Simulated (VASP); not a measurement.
# MoSeS in VASP: single point with PBE0

Aim: the single point of MoSeS with PBE0.

All numbers are computed with VASP 6.6.1; they aren't measurements. Logs are shortened: lines on timing, memory, paths and dates and some standing lists are left out, and cuts for length are marked.

**1. The cell of the first run**

The cell holds a sheet with vacuum, 3 atoms: a = 3.185 Å, b = 3.185 Å, c = 19.230 Å, α = 90.00°, β = 90.00°, γ = 120.00°.

**2. Single point, PBE0**

POSCAR

```
MoSeS
1.0
    3.1854233506      0.0000000000      0.0000000000
   -1.5927116753      2.7586575434      0.0000000000
    0.0000000000      0.0000000000     19.2295557287
S Mo Se
1 1 1
Direct
    0.6666666667      0.3333333333      0.4160262521
    0.3333333333      0.6666666667      0.4954936476
    0.6666666667      0.3333333333      0.5839737479
```

INCAR.step1

```
PREC = Accurate
ENCUT = 400
EDIFF = 1E-5
ISMEAR = 0
SIGMA = 0.03
LREAL = False
LASPH = True
NELM = 120
ALGO = Normal
ISIF = 2
LWAVE = True
LDIPOL = True
IDIPOL = 3
DIPOL = 0.5 0.5 0.498
NBANDS = 20
GGA = PE
GGA_COMPAT = False
NELMDL = -8
```

INCAR.step2

```
PREC = Accurate
ENCUT = 400
EDIFF = 1E-6
ISMEAR = 0
SIGMA = 0.03
LREAL = False
LASPH = True
NELM = 120
ALGO = Normal
ISIF = 2
LWAVE = False
LCHARG = True
LDIPOL = True
IDIPOL = 3
DIPOL = 0.5 0.5 0.498
GGA = PE
LHFCALC = True
AEXX = 0.25
PRECFOCK = Normal
LELF = True
LVHAR = True
LVACPOTAV = True
NBANDS = 20
ISTART = 1
GGA_COMPAT = False
```

KPOINTS

```
regular mesh
0
Gamma
  6 6 1
```

Potentials or basis: VASP PAW PBE potentials, release 64 (S, Mo_sv, Se).

Launch:

```sh
> cat potpaw_PBE.64/S/POTCAR potpaw_PBE.64/Mo_sv/POTCAR potpaw_PBE.64/Se/POTCAR > POTCAR
> cp INCAR.step1 INCAR
> mpirun -np 1 vasp_std > vasp.out
> cp INCAR.step2 INCAR
> mpirun -np 1 vasp_std > vasp.out
```

OUTCAR:

```text
PREC = Accurate
   ENCUT = 400
   EDIFF = 1E-6
   ISMEAR = 0
   LREAL = False
   LASPH = True
   NELM = 120
   ISIF = 2
   GGA = PE
   LHFCALC = True
   AEXX = 0.25
   PRECFOCK = Normal
   ISTART = 1

 ion  position               nearest neighbor table
   1  0.667  0.333  0.416-   2 2.39   2 2.39   2 2.39
   2  0.333  0.667  0.495-   1 2.39   1 2.39   1 2.39   3 2.51   3 2.51   3 2.51
   3  0.667  0.333  0.584-   2 2.51   2 2.51   2 2.51

  LATTYP: Found a hexagonal cell.
 ALAT       =     3.1854233506
 C/A-ratio  =     6.0367347169

  Lattice vectors:

 A1 = (   3.1854233506,   0.0000000000,   0.0000000000)
 A2 = (  -1.5927116753,   2.7586575434,   0.0000000000)
 A3 = (   0.0000000000,   0.0000000000,  19.2295557287)

Analysis of symmetry for initial positions (statically):
=====================================================================
 Subroutine PRICEL returns:
 Original cell was already a primitive cell.

 Routine SETGRP: Setting up the symmetry group for a
 hexagonal supercell.

 Subroutine GETGRP returns: Found  6 space group operations
 (whereof  6 operations were pure point group operations)
 out of a pool of 24 trial point group operations.

The static configuration has the point symmetry C_3v.

Analysis of symmetry for dynamics (positions and initial velocities):
=====================================================================
 Subroutine PRICEL returns:
 Original cell was already a primitive cell.

 Routine SETGRP: Setting up the symmetry group for a
 hexagonal supercell.

 Subroutine GETGRP returns: Found  6 space group operations
 (whereof  6 operations were pure point group operations)
 out of a pool of 24 trial point group operations.

The dynamic configuration has the point symmetry C_3v.

 Subroutine INISYM returns: Found  6 space group operations
 (whereof  6 operations are pure point group operations),
 and found     1 'primitive' translations

----------------------------------------------------------------------------------------

                                     Primitive cell

  volume of cell :     168.9796

  direct lattice vectors                    reciprocal lattice vectors
     3.185423351  0.000000000  0.000000000     0.313930015  0.181247579  0.000000000
    -1.592711675  2.758657543  0.000000000     0.000000000  0.362495157  0.000000000
     0.000000000  0.000000000 19.229555729     0.000000000  0.000000000  0.052003282

  length of vectors
     3.185423351  3.185423351 19.229555729     0.362495157  0.362495157  0.052003282

  position of ions in fractional coordinates (direct lattice)
     0.666666667  0.333333333  0.416026252
     0.333333333  0.666666667  0.495493648
[... 76 lines left out ...]
   ISMEAR =     0;   SIGMA  =   0.03  broadening in eV -4-tet -1-fermi 0-gaus
   EFERMI_NEDOS =   21; number of points for ismear=-14 and -15
   IALGO  =     38    algorithm
   IMIX   =      1    mixing-type and parameters
     AMIX     =   0.40;   BMIX     =  1.00
     AMIX_MAG =   1.60;   BMIX_MAG =  1.00
  volume/ion in A,a.u.               =      56.33       380.11
  Fermi-wavevector in a.u.,A,eV,Ry     =   0.877246  1.657754 10.470498  0.769560
  Thomas-Fermi vector in A             =   1.997168
   LORBIT       =      0    0 simple, 1 ext, 2 COOP (PROOUT), +10 PAW based schemes
   GGA     = PE    functional components
   LHFCALC =     T    Hartree Fock is set to
   PRECFOCK=normal    Normal, Fast or Accurate (Low or Medium for compatibility)
   ENCUT4O =  -1.0   cutoff for four orbital integrals eV
   NKREDX  =     1    reduce k-point grid by
   NKREDY  =     1    reduce k-point grid by
   NKREDZ  =     1    reduce k-point grid by
   AEXX    =    0.2500 exact exchange contribution
   HFSCREEN=    0.0000 screening length (either q_TF or 0.3 A-1)
   HFSCREENC=   0.0000 screening length for correlation (either q_TF or 0.3 A-1)
   ENCUTFOCK=  -1.0 apply spherical cutoff to Coloumb kernel
   IVDW    =     0    specifies the selected vdW correction
   LEPSILON=     F    determine dielectric tensor
   LRPA    =     F    only Hartree local field effects (RPA)
 non-spin polarized calculation
 Gauss-broadening in eV      SIGMA  =   0.03
  energy-cutoff  :      400.00
  volume of cell :      168.98
 maximum number of plane-waves:      3083
 NGX is ok and might be reduce to    24
  NGX = 16; NGY = 16; NGZ = 96

 number of electron      26.0000001 magnetization

 dipolmoment           0.000000      0.000000     -0.035916 electrons x Angstroem

 Free energy of the ion-electron system (eV)
  ---------------------------------------------------
  ext. energy  EPLUGINS =         0.00000000
  ---------------------------------------------------
  free energy    TOTEN  =       -27.31061878 eV

  energy without entropy =      -27.31061878  energy(sigma->0) =      -27.31061878

 E-fermi :  -2.1795     XC(G=0):  -3.1780

 val. band max:       -2.3147939336   @ k =   0.3333   0.3333   0.0000
 cond. band min:       0.6392192349   @ k =   0.3333   0.3333   0.0000
 fundamental gap:      2.9540131684
 Fermi energy:        -2.1794770285

 k-point     1 :       0.0000    0.0000    0.0000
  band No.  band energies     occupation
      1     -67.1847      2.00000
      2     -39.9554      2.00000
      3     -39.6614      2.00000
      4     -39.6614      2.00000
      5     -18.3626      2.00000
      6     -16.9241      2.00000
[... 150 lines left out ...]
     19       6.5103      0.00000
     20       8.7043      0.00000

------------------------ aborting loop because EDIFF is reached ----------------------------------------

  FORCE on cell =-STRESS in cart. coord.  units (eV):
  Direction    XX          YY          ZZ          XY          YZ          ZX
  --------------------------------------------------------------------------------------
  -------------------------------------------------------------------------------------
  Total        0.6047190      0.6047190     -0.5099870      0.0000000      0.0000000      0.0000000
  in kB        5.7336344      5.7336344     -4.8354347      0.0000000      0.0000000      0.0000000
  external PRESSURE =       2.2106114 kB  Pullay stress =       0.0000000 kB

 VOLUME and BASIS-vectors are now :
 -----------------------------------------------------------------------------
  energy-cutoff  :      400.00
  volume of cell :      168.98
      direct lattice vectors                 reciprocal lattice vectors
     3.185423351  0.000000000  0.000000000     0.313930015  0.181247579  0.000000000
    -1.592711675  2.758657543  0.000000000     0.000000000  0.362495157  0.000000000
     0.000000000  0.000000000 19.229555729     0.000000000  0.000000000  0.052003282

 POSITION                                       TOTAL-FORCE (eV/Angst)
 -----------------------------------------------------------------------------------
      1.59271      0.91955      8.00000         0.000000     -0.000000      0.079102
     -0.00000      1.83911      9.52812        -0.000000      0.000000      0.058462
      1.59271      0.91955     11.22956         0.000000     -0.000000     -0.137564
 -----------------------------------------------------------------------------------
    total drift:                                0.000000     -0.000000      0.000117

  FREE ENERGIE OF THE ION-ELECTRON SYSTEM (eV)
  ---------------------------------------------------
  free  energy   TOTEN  =       -27.3106187776 eV

  energy  without entropy=      -27.3106187776  energy(sigma->0) =      -27.31061878

 vacuum level on the upper side and lower side of the slab         3.676         4.419
```

OSZICAR.step1:

```text
N       E                     dE             d eps       ncg     rms          rms(c)
DAV:   1     0.124904497053E+03    0.12490E+03   -0.12377E+04   376   0.851E+02
DAV:   2    -0.140505538648E+02   -0.13896E+03   -0.13621E+03   384   0.210E+02
DAV:   3    -0.219330670768E+02   -0.78825E+01   -0.78274E+01   368   0.452E+01
[... 13 lines left out ...]
DAV:  17    -0.208399326598E+02   -0.39119E-04   -0.13188E-04   352   0.474E-02    0.155E-02
DAV:  18    -0.208401231977E+02   -0.19054E-03   -0.26751E-05   316   0.279E-02    0.753E-03
DAV:  19    -0.208401567278E+02   -0.33530E-04   -0.16429E-05   264   0.165E-02    0.614E-03
DAV:  20    -0.208401989916E+02   -0.42264E-04   -0.62090E-06   256   0.779E-03    0.333E-03
DAV:  21    -0.208402054443E+02   -0.64526E-05   -0.74117E-07   244   0.320E-03
   1 F= -.20840205E+02 E0= -.20840205E+02  d E =-.399350E-14
```

Run time: 20 min. Hardware: 1 thread of Oxide Virtual Turin-like, shared host; peak memory 0.24 GiB.

What came out:

| Quantity | Value |
| --- | --- |
| Free energy | -27.3106 eV |
| Largest force | 0.138 eV/Å |
| Band gap on the k mesh | 2.95 eV |

Forces on the atoms (eV/Å):
```
S    0.000  0.000  0.079
Mo   0.000  0.000  0.058
Se   0.000  0.000 -0.138
```

Caveat: the PAW data sets were made with another functional, which shifts forces and pressure a little.
